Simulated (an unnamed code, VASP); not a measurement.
# CuW: VASP beside the unnamed code

The input INCAR:

```
SYSTEM = CuW
PREC = Accurate
ENCUT = 600
EDIFF = 1E-7
ISMEAR = 1
SIGMA = 0.025
LREAL = .FALSE.
LASPH = .TRUE.
NELM = 80
ALGO = Normal
ISIF = 3
LWAVE = .FALSE.
LCHARG = .FALSE.
GGA = PE
IBRION = 2
NSW = 60
EDIFFG = -0.01
```

KPOINTS

```
regular mesh
0
G
  6 6 6
  0 0 0
```

Contents of POSCAR:

```
CuW
1.0
    2.9671120000      0.0000000000      0.0000000000
    0.0000000000      2.9671120000      0.0000000000
    0.0000000000      0.0000000000      2.9671120000
W Cu
1 1
Direct
    0.0000000000      0.0000000000      0.0000000000
    0.5000000000      0.5000000000      0.5000000000
```

Input for the unnamed code:

```yaml
crystal:
  lattice:
    - [2.967112, 0.0, 0.0]
    - [0.0, 2.967112, 0.0]
    - [0.0, 0.0, 2.967112]
  atoms:
    - { symbol: W, position: [0.0, 0.0, 0.0] }
    - { symbol: Cu, position: [0.5, 0.5, 0.5] }
  symmetry: { tolerance: 0.0003 }
kpoints:
  mp_grid: { grid: [6, 6, 6], shift: [0, 0, 0] }
magnetization:
  spin_polarized: false
scf:
  occupations: { method: cold, width: 0.025 }
  initial_density: { chi_scale: 0.3 }
hamiltonian:
  pseudopotentials: { kind: paw }
  xc: pbe
basis:
  ecutwfc: 420
  ecutrho_ratio: 6
output:
  forces: true
  stress: true
  eigenvalues: true
  write_density: true
  write_potential: true
  elf: true
  volumetric_format: npy
relax:
  max_steps: 40
  cell: {}
```

The cell was built by a generator and needn't be a form met in nature.

Alike in both runs: task relaxation of cell and atoms; functional PBE; k mesh 6 × 6 × 6; no spin polarisation.

|  | VASP | unnamed code |
| --- | --- | --- |
| version | VASP 6.6.1 | unnamed code |
| potentials or method | VASP PAW PBE potentials, release 64 (W_sv, Cu) | PAW plane waves |
| plane-wave cutoff (eV) | 600 | 420 |
| occupations | methfessel-paxton of order 1, width 0.025 eV | cold, width 0.025 eV |
| valence electrons in the cell | 25 | 33 |

The unnamed code gave:

| Quantity | Value |
| --- | --- |
| gap on the k mesh at the Fermi level, each at its own relaxed structure (eV) | none |
| relaxed volume (Å³/atom) | 14.00 |
| relaxed cell length with the largest relative difference (Å) | 3.036 |
| energy change over the relaxation (meV/atom) | -52 |

Which values does VASP return?

gap on the k mesh at the Fermi level, each at its own relaxed structure (eV): none; relaxed volume (Å³/atom): 14.02; relaxed cell length with the largest relative difference (Å): 3.038; energy change over the relaxation (meV/atom): -54.

A gap of «none» marks a metal or a gap that the smearing closes. The two sets of potentials don't hold the same shells in valence.

Spin-orbit coupling is left out, which matters for the levels of W.
